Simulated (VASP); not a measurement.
Calculation: PBE GGA, VASP's PBE PAW potentials (set 64) (plane waves; VASP).

The input files of a VASP run:

### KPOINTS
```
Automatic mesh
0
Gamma
14 14 2
0 0 0
```

**POSCAR**
```
Ir, (111) planes slid
1
    2.7152900000     0.0000000000     0.0000000000
   -1.3576450000     2.3515100000     0.0000000000
   -0.1697060000    -0.0979800000    19.9532250000
Ir
9
Direct
  0.0000080000   0.0000040000   0.0001000000
  0.6759340000   0.3379670000   0.1112110000
  0.3518600000   0.6759300000   0.2223220000
  1.0277860000   1.0138930000   0.3334330000
  0.7037120000   0.3518560000   0.4445440000
  0.3796380000   0.6898190000   0.5556560000
  1.0555640000   1.0277820000   0.6667670000
  0.7314900000   0.3657450000   0.7778780000
  0.4074160000   0.7037080000   0.8889890000
```

**INCAR**
```
ALGO  =  Normal
EDIFF  =  1E-5
EDIFFG  =  -0.03
ENCUT  =  400
GGA  =  PE
IBRION  =  2
ISIF  =  2
ISMEAR  =  1
LASPH  =  .True.
LCHARG  =  .False.
LMAXMIX  =  6
LREAL  =  Auto
LWAVE  =  .True.
NELM  =  100
NELMIN  =  4
NSW  =  0
PREC  =  Normal
SIGMA  =  0.1
SYMPREC  =  1E-4
SYSTEM  =  Ir, (111) planes slid
```

POTCAR, in this order: Ir (PBE.64 set). Program: vasp_std.

What VASP printed:

File OSZICAR:
```
       N       E                     dE             d eps       ncg     rms          rms(c)
DAV:   1     0.796510683718E+03    0.79651E+03   -0.30248E+04 10952   0.136E+03
DAV:   2    -0.231311069374E+02   -0.81964E+03   -0.79110E+03 11008   0.480E+02
DAV:   3    -0.804697880721E+02   -0.57339E+02   -0.53489E+02 15024   0.118E+02
DAV:   4    -0.842983022306E+02   -0.38285E+01   -0.35586E+01 15256   0.284E+01
DAV:   5    -0.844536358887E+02   -0.15533E+00   -0.14895E+00 13840   0.434E+00    0.454E+01
DAV:   6    -0.803051011945E+02    0.41485E+01   -0.82720E+00 13952   0.203E+01    0.190E+01
DAV:   7    -0.795324482937E+02    0.77265E+00   -0.31187E+00 15840   0.118E+01    0.445E+00
DAV:   8    -0.797921037857E+02   -0.25966E+00   -0.24052E+00 19704   0.108E+01    0.567E+00
DAV:   9    -0.798859896180E+02   -0.93886E-01   -0.66976E+00 20640   0.154E+01    0.633E+00
DAV:  10    -0.794820778256E+02    0.40391E+00   -0.26471E+00 20272   0.102E+01    0.228E+00
DAV:  11    -0.794869810187E+02   -0.49032E-02   -0.50602E-01 18504   0.438E+00    0.161E+00
DAV:  12    -0.794663787418E+02    0.20602E-01   -0.12195E-01 18224   0.277E+00    0.331E-01
DAV:  13    -0.794664613892E+02   -0.82647E-04   -0.59439E-03 15912   0.531E-01    0.250E-01
DAV:  14    -0.794662949383E+02    0.16645E-03   -0.83677E-04 16720   0.222E-01    0.175E-01
DAV:  15    -0.794662756575E+02    0.19281E-04   -0.42412E-04 16472   0.134E-01    0.681E-02
DAV:  16    -0.794662642634E+02    0.11394E-04   -0.10894E-04 11576   0.713E-02    0.194E-02
DAV:  17    -0.794662673481E+02   -0.30847E-05   -0.46567E-05  7728   0.279E-02
   1 F= -.79466267E+02 E0= -.79466052E+02  d E =-.647115E-03
```

### OUTCAR
```
------------------------ aborting loop because EDIFF is reached ----------------------------------------
  FORCE on cell =-STRESS in cart. coord.  units (eV):
  Direction    XX          YY          ZZ          XY          YZ          ZX
  --------------------------------------------------------------------------------------
  Total        8.1049919      7.6747853      7.4572198      0.3725690      0.9192831      1.5922453
  in kB      101.9264774     96.5163011     93.7802483      4.6853410     11.5606888     20.0237037
  external PRESSURE =      97.4076756 kB  Pullay stress =       0.0000000 kB
  volume of cell :      127.40
      direct lattice vectors                 reciprocal lattice vectors
     2.715290000  0.000000000  0.000000000     0.368284787  0.212629332  0.004176446
    -1.357645000  2.351510000  0.000000000     0.000000000  0.425258664  0.002088226
    -0.169706000 -0.097980000 19.953225000     0.000000000  0.000000000  0.050117212
 POSITION                                       TOTAL-FORCE (eV/Angst)
 -----------------------------------------------------------------------------------
     -0.00000     -0.00000      0.00200         0.470581      0.271690      0.215373
      1.35764      0.78384      2.21902         0.065474      0.037801     -0.010059
     -0.00000      1.56767      4.43604         0.032500      0.018764     -0.006385
     -0.00000     -0.00000      6.65306        -0.014003     -0.008085      0.000368
      1.35764      0.78384      8.87009         0.000000      0.000000      0.000000
     -0.00000      1.56767     11.08713         0.014003      0.008085     -0.000368
     -0.00000     -0.00000     13.30415        -0.032500     -0.018764      0.006385
      1.35765      0.78384     15.52117        -0.065474     -0.037801      0.010059
      0.00000      1.56767     17.73820        -0.470581     -0.271690     -0.215373
 -----------------------------------------------------------------------------------
    total drift:                               -0.000017     -0.000009      0.000596
  FREE ENERGIE OF THE ION-ELECTRON SYSTEM (eV)
  ---------------------------------------------------
  free  energy   TOTEN  =       -79.4662673481 eV

  energy  without entropy=      -79.4656202330  energy(sigma->0) =      -79.46605164
```
(Selected blocks of OUTCAR.)

The cell is a supercell, built from Ir (fcc). VASP warned that the highest band is occupied, so more bands are needed.
